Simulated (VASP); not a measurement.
VASP ran on this input.

### KPOINTS
```
Automatic mesh
0
Gamma
7 7 7
0 0 0
```

POSCAR:
```
Bi
1
    4.2491360000    -2.3205000000     0.0000000000
    4.2491360000     2.3205000000     0.0000000000
    2.9818850000     0.0000000000     3.8142160000
Bi
2
Direct
  0.2340000000   0.2340000000   0.2340000000
  0.7660000000   0.7660000000   0.7660000000
```

**INCAR**
```
SYSTEM = Bi
PREC = Accurate
ENCUT = 400
EDIFF = 1E-6
NELM = 100
ALGO = Normal
LREAL = .FALSE.
LASPH = .TRUE.
ISMEAR = 1
SIGMA = 0.1
LMAXMIX = 4
LWAVE = .FALSE.
LCHARG = .FALSE.
ISIF = 2
METAGGA = R2SCAN
LEPSILON = .TRUE.
```

POTCAR, in this order: Bi_d (PBE.64 set). Program: vasp_std.

Output of the run:

standard output:
```
 POSCAR found type information on POSCAR Bi
 POSCAR found :  1 types and       2 ions
 Reading from existing POTCAR
 Reading from existing POTCAR

 -----------------------------------------------------------------------------
|                                                                             |
|               ----> ADVICE to this user running VASP <----                  |
|                                                                             |
|     You enforced a specific xc type in the INCAR file but a different       |
|     type was found in the POTCAR file.                                      |
|     I HOPE YOU KNOW WHAT YOU ARE DOING!                                     |
|                                                                             |
 -----------------------------------------------------------------------------

 LDA part: xc-table for (None), standard interpolation
 POSCAR, INCAR and KPOINTS ok, starting setup
 WAVECAR not read
 entering main loop
       N       E                     dE             d eps       ncg     rms          rms(c)
DAV:   1     0.167263800630E+03    0.16726E+03   -0.14765E+04  1680   0.161E+03
DAV:   2    -0.101229222576E+03   -0.26849E+03   -0.26448E+03  1690   0.425E+02
DAV:   3    -0.123084617260E+03   -0.21855E+02   -0.21481E+02  1919   0.151E+02
DAV:   4    -0.123867806730E+03   -0.78319E+00   -0.78210E+00  1903   0.317E+01
DAV:   5    -0.123905404442E+03   -0.37598E-01   -0.37597E-01  2240   0.584E+00    0.136E+00
DAV:   6    -0.116987820859E+03    0.69176E+01   -0.19105E+00  1798   0.235E+01    0.966E-01
DAV:   7    -0.116988221557E+03   -0.40070E-03   -0.18052E-02  1969   0.155E+00    0.655E-01
DAV:   8    -0.116996669207E+03   -0.84477E-02   -0.58238E-02  1881   0.277E+00    0.178E-01
DAV:   9    -0.116995253594E+03    0.14156E-02   -0.49586E-03  1812   0.957E-01    0.716E-02
DAV:  10    -0.116995083220E+03    0.17037E-03   -0.16444E-03  2017   0.576E-01    0.230E-02
DAV:  11    -0.116995082143E+03    0.10775E-05   -0.53422E-05  1841   0.804E-02    0.124E-02
DAV:  12    -0.116995081651E+03    0.49125E-06   -0.20599E-05  1823   0.495E-02    0.305E-03
DAV:  13    -0.116995082284E+03   -0.63242E-06   -0.25845E-06  1334   0.207E-02
   1 F= -.11699508E+03 E0= -.11699520E+03  d E =0.346695E-03

 -----------------------------------------------------------------------------
|                                                                             |
|     EEEEEEE  RRRRRR   RRRRRR   OOOOOOO  RRRRRR      ###     ###     ###     |
|     E        R     R  R     R  O     O  R     R     ###     ###     ###     |
|     E        R     R  R     R  O     O  R     R     ###     ###     ###     |
|     EEEEE    RRRRRR   RRRRRR   O     O  RRRRRR       #       #       #      |
|     E        R   R    R   R    O     O  R   R                               |
|     E        R    R   R    R   O     O  R    R      ###     ###     ###     |
|     EEEEEEE  R     R  R     R  OOOOOOO  R     R     ###     ###     ###     |
|                                                                             |
|     You have switched on METAGGA and linear-response routines. This         |
|     combination is currently not supported. If you have selected            |
|     LEPSILON=.TRUE., you can try using LCALCEPS=.TRUE. instead. In all      |
|     other cases, VASP will stop. SOOO sorry...                              |
|                                                                             |
|       ---->  I REFUSE TO CONTINUE WITH THIS SICK JOB ... BYE!!! <----       |
|                                                                             |
 -----------------------------------------------------------------------------
```

Q: From input and log, find the fault in this run and mend it.

A: The cause: LEPSILON was set with a meta-GGA. VASP stops with an error: You have switched on METAGGA and linear-response routines. This combination is currently not supported. If you have selected LEPSILON=.TRUE., you can try using LCALCEPS=.TRUE. instead. In all other cases, VASP will stop. SOOO sorry... ----> I REFUSE TO CONTINUE WITH THIS SICK JOB ... BYE!!! <---- In an insulator, the mend is a GGA with LEPSILON, or finite fields (LCALCEPS) with the meta-GGA. Bi is a semimetal, for which neither gives a meaningful static dielectric constant, so here LEPSILON should be dropped. The plain static run on this cell (PBE GGA, plane waves, VASP's PBE PAW potentials (set 64)) converges, and its OSZICAR ends with
```
   1 F= -.77875073E+01 E0= -.77877679E+01  d E =0.781873E-03
```

The compound is Bi in the a7 structure. The cell was not relaxed at this level.
